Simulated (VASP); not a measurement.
Level of theory: PBEsol GGA, VASP's PBE PAW potentials (set 64) (plane waves; VASP 6.6.1).

A VASP calculation is set up with these files.

File POSCAR:
```
CdIn2S4
7.6750840
  0.0000000000   0.7071067654   0.7071067654
  0.7071067654   0.0000000000   0.7071067654
  0.7071067654   0.7071067654   0.0000000000
Cd In S
2 4 8
direct
  0.0000000000   0.0000000000   0.0000000000
  0.2500000000   0.2500000000   0.2500000000
  0.6250000000   0.1250000000   0.6250000000
  0.1250000000   0.6250000000   0.6250000000
  0.6250000000   0.6250000000   0.1250000000
  0.6250000000   0.6250000000   0.6250000000
  0.3844009508   0.8467971477   0.3844009508
  0.4032028523   0.8655990492   0.8655990492
  0.3844009508   0.3844009508   0.8467971477
  0.8655990492   0.4032028523   0.8655990492
  0.3844009508   0.3844009508   0.3844009508
  0.8655990492   0.8655990492   0.8655990492
  0.8467971477   0.3844009508   0.3844009508
  0.8655990492   0.8655990492   0.4032028523
```

INCAR:
```
# general
SYSTEM   =  CdIn2S4
PREC     =  Accurate
ENCUT    =  400
LREAL    =  Auto
LASPH    =  .True.
NBANDS   =  222

# electronic loop
EDIFF    =  1E-7
NELM     =  100
ALGO     =  Normal
LMAXMIX  =  4

# smearing
ISMEAR   =  0
SIGMA    =  0.01

# functional
GGA      =  PS

# output
LWAVE    =  .False.
LCHARG   =  .False.
NEDOS    =  1001

# other
LOPTICS  =  .True.
CSHIFT   =  0.1
```

File KPOINTS:
```
Automatic mesh
0
Gamma
  7 7 7
0 0 0
```

POTCAR, in this order: Cd In_d S (PBE.64 set). Program: vasp_std.

Output of the run:

OUTCAR:
```
 ion  position               nearest neighbor table
   1  0.000  0.000  0.000-   8 2.53  10 2.53  14 2.53  12 2.53
   2  0.250  0.250  0.250-   7 2.53   9 2.53  13 2.53  11 2.53
   3  0.625  0.125  0.625-  11 2.62  12 2.62   8 2.62   9 2.62  13 2.62  14 2.62   6 3.84   5 3.84
                             4 3.84   5 3.84   6 3.84   4 3.84
   4  0.125  0.625  0.625-  11 2.62  12 2.62  10 2.62   7 2.62   9 2.62  14 2.62   6 3.84   5 3.84
                             3 3.84   3 3.84   5 3.84   6 3.84
   5  0.625  0.625  0.125-  11 2.62  12 2.62  10 2.62   7 2.62   8 2.62  13 2.62   6 3.84   3 3.84
                             4 3.84   6 3.84   3 3.84   4 3.84
   6  0.625  0.625  0.625-   7 2.62   8 2.62   9 2.62  10 2.62  13 2.62  14 2.62   3 3.84   4 3.84
                             5 3.84   5 3.84   3 3.84   4 3.84
   7  0.384  0.847  0.384-   2 2.53   6 2.62   5 2.62   4 2.62
   8  0.403  0.866  0.866-   1 2.53   6 2.62   5 2.62   3 2.62
   9  0.384  0.384  0.847-   2 2.53   6 2.62   4 2.62   3 2.62
  10  0.866  0.403  0.866-   1 2.53   6 2.62   5 2.62   4 2.62
  11  0.384  0.384  0.384-   2 2.53   5 2.62   4 2.62   3 2.62
  12  0.866  0.866  0.866-   1 2.53   5 2.62   4 2.62   3 2.62
  13  0.847  0.384  0.384-   2 2.53   6 2.62   5 2.62   3 2.62
  14  0.866  0.866  0.403-   1 2.53   6 2.62   4 2.62   3 2.62
  LATTYP: Found a face centered cubic cell.
 ALAT       =    10.8542076428
 Subroutine PRICEL returns:
 Original cell was already a primitive cell.
 Subroutine GETGRP returns: Found 48 space group operations
The static configuration has the point symmetry T_d .
 The point group associated with its full space group is O_h .
The dynamic configuration has the point symmetry T_d .
 Subroutine INISYM returns: Found 48 space group operations
 Subroutine IBZKPT returns following result:
 Found     20 irreducible k-points:

 Following reciprocal coordinates:
            Coordinates               Weight
  0.000000  0.000000  0.000000      1.000000
  0.142857  0.000000  0.000000      8.000000
  0.285714  0.000000  0.000000      8.000000
  0.428571  0.000000  0.000000      8.000000
  0.142857  0.142857  0.000000      6.000000
  0.285714  0.142857  0.000000     24.000000
  0.428571  0.142857  0.000000     24.000000
 -0.428571  0.142857  0.000000     24.000000
 -0.285714  0.142857  0.000000     24.000000
 -0.142857  0.142857  0.000000     12.000000
  0.285714  0.285714  0.000000      6.000000
  0.428571  0.285714  0.000000     24.000000
 -0.428571  0.285714  0.000000     24.000000
 -0.285714  0.285714  0.000000     12.000000
  0.428571  0.428571  0.000000      6.000000
 -0.428571  0.428571  0.000000     12.000000
  0.428571  0.285714  0.142857     24.000000
 -0.428571  0.285714  0.142857     48.000000
 -0.428571  0.428571  0.142857     24.000000
 -0.285714  0.428571  0.142857     24.000000
   k-points           NKPTS =     20   k-points in BZ     NKDIM =     20   number of bands    NBANDS=    222
   number of dos      NEDOS =   1001   number of ions     NIONS =     14
   total plane-waves  NPLWV = 125000
   dimension x,y,z NGX =    50 NGY =   50 NGZ =   50
   dimension x,y,z NGXF=   100 NGYF=  100 NGZF=  100
   ions per type =               2   4   8
   PREC   = accura    normal or accurate (medium, high low for compatibility)
   ISTART =      0    job   : 0-new  1-cont  2-samecut
   ICHARG =      2    charge: 1-file 2-atom 10-const
   ISPIN  =      1    spin polarized calculation?
   LNONCOLLINEAR =      F non collinear calculations
   LSORBIT =      F    spin-orbit coupling
   INIWAV =      1    electr: 0-lowe 1-rand  2-diag
   ENCUT  =  400.0 eV  29.40 Ry    5.42 a.u.  12.52 12.52 12.52*2*pi/ulx,y,z
   NELM   =    100;   NELMIN=  2; NELMDL= -5     # of ELM steps
   EDIFF  = 0.1E-06   stopping-criterion for ELM
   LREAL  =      T    real-space projection
   NLSPLINE    = F    spline interpolate recip. space projectors
   LMAXMIX     =    4 max onsite mixed and CHGCAR
   VOSKOWN=      0    Vosko Wilk Nusair interpolation
   EDIFFG = 0.1E-05   stopping-criterion for IOM
   NSW    =      0    number of steps for IOM
...
```

**OSZICAR**
```
       N       E                     dE             d eps       ncg     rms          rms(c)
DAV:   1     0.110813791527E+04    0.11081E+04   -0.32026E+04  8944   0.515E+02
DAV:   2     0.114016380525E+03   -0.99412E+03   -0.87741E+03  9056   0.172E+02
DAV:   3    -0.535939879065E+02   -0.16761E+03   -0.15856E+03 10064   0.711E+01
DAV:   4    -0.613354413337E+02   -0.77415E+01   -0.76900E+01 10608   0.161E+01
DAV:   5    -0.615212345143E+02   -0.18579E+00   -0.18566E+00 12272   0.242E+00    0.188E+01
DAV:   6    -0.583473446922E+02    0.31739E+01   -0.45989E-01 13376   0.100E+01    0.135E+01
DAV:   7    -0.581374289304E+02    0.20992E+00   -0.76096E-01 13072   0.229E+00    0.543E+00
DAV:   8    -0.581253526249E+02    0.12076E-01   -0.15947E-01 12584   0.121E+00    0.121E+00
DAV:   9    -0.581243218333E+02    0.10308E-02   -0.93369E-03 12984   0.335E-01    0.400E-01
DAV:  10    -0.581248124009E+02   -0.49057E-03   -0.14166E-03 11240   0.758E-02    0.180E-01
DAV:  11    -0.581250999318E+02   -0.28753E-03   -0.37816E-04 10112   0.516E-02    0.690E-02
DAV:  12    -0.581250990771E+02    0.85471E-06   -0.21205E-05 12064   0.149E-02    0.385E-02
DAV:  13    -0.581251098132E+02   -0.10736E-04   -0.10504E-05 10448   0.839E-03    0.715E-03
DAV:  14    -0.581251112084E+02   -0.13951E-05   -0.12073E-06 10768   0.226E-03    0.519E-03
DAV:  15    -0.581251114190E+02   -0.21068E-06   -0.16840E-07  9432   0.984E-04    0.280E-03
DAV:  16    -0.581251113712E+02    0.47878E-07   -0.34014E-08 10344   0.409E-04
   1 F= -.58125111E+02 E0= -.58125111E+02  d E =-.362976E-12
 imaginary and real dielectric function
```

File OUTCAR:
```
------------------------ aborting loop because EDIFF is reached ----------------------------------------
  FORCE on cell =-STRESS in cart. coord.  units (eV):
  Direction    XX          YY          ZZ          XY          YZ          ZX
  --------------------------------------------------------------------------------------
  Total       -0.1045316     -0.1045316     -0.1045316      0.0000000      0.0000000      0.0000000
  in kB       -0.5238704     -0.5238704     -0.5238704      0.0000000      0.0000000      0.0000000
  external PRESSURE =      -0.5238704 kB  Pullay stress =       0.0000000 kB
  volume of cell :      319.69
      direct lattice vectors                 reciprocal lattice vectors
     0.000000000  5.427103821  5.427103821    -0.092130170  0.092130170  0.092130170
     5.427103821  0.000000000  5.427103821     0.092130170 -0.092130170  0.092130170
     5.427103821  5.427103821  0.000000000     0.092130170  0.092130170 -0.092130170
 POSITION                                       TOTAL-FORCE (eV/Angst)
 -----------------------------------------------------------------------------------
      0.00000      0.00000      0.00000         0.000000      0.000000      0.000000
      2.71355      2.71355      2.71355         0.000000      0.000000      0.000000
      4.07033      6.78388      4.07033         0.000000      0.000000      0.000000
      6.78388      4.07033      4.07033         0.000000      0.000000      0.000000
      4.07033      4.07033      6.78388         0.000000      0.000000      0.000000
      6.78388      6.78388      6.78388         0.000000      0.000000      0.000000
      6.68184      4.17237      6.68184         0.001947     -0.001947      0.001947
      9.39539      6.88592      6.88592         0.001947     -0.001947     -0.001947
      6.68184      6.68184      4.17237         0.001947      0.001947     -0.001947
      6.88592      9.39539      6.88592        -0.001947      0.001947     -0.001947
      4.17237      4.17237      4.17237        -0.001947     -0.001947     -0.001947
      9.39539      9.39539      9.39539         0.001947      0.001947      0.001947
      4.17237      6.68184      6.68184        -0.001947      0.001947      0.001947
      6.88592      6.88592      9.39539        -0.001947     -0.001947      0.001947
 -----------------------------------------------------------------------------------
    total drift:                               -0.000000     -0.000000      0.000000
  FREE ENERGIE OF THE ION-ELECTRON SYSTEM (eV)
  ---------------------------------------------------
  free  energy   TOTEN  =       -58.1251113712 eV

  energy  without entropy=      -58.1251113712  energy(sigma->0) =      -58.12511137

 plasma frequency squared (from intraband transitions) (eV^2)
  --------------------------------------------------------------------------------------
       0.000       0.000       0.000
       0.000       0.000       0.000
       0.000       0.000       0.000

 plasma frequency squared (from interband transitions, int dw w eps(2)(w)) (eV^2)
  --------------------------------------------------------------------------------------
     350.802       0.000       0.000      -0.000      -0.000       0.000
       0.000       0.000     350.802       0.000       0.000       0.000
      -0.000      -0.000       0.000      -0.000     350.802       0.000
```
(Selected blocks of OUTCAR.)

The compound is CdIn2S4 in the spinel structure. It was relaxed first.
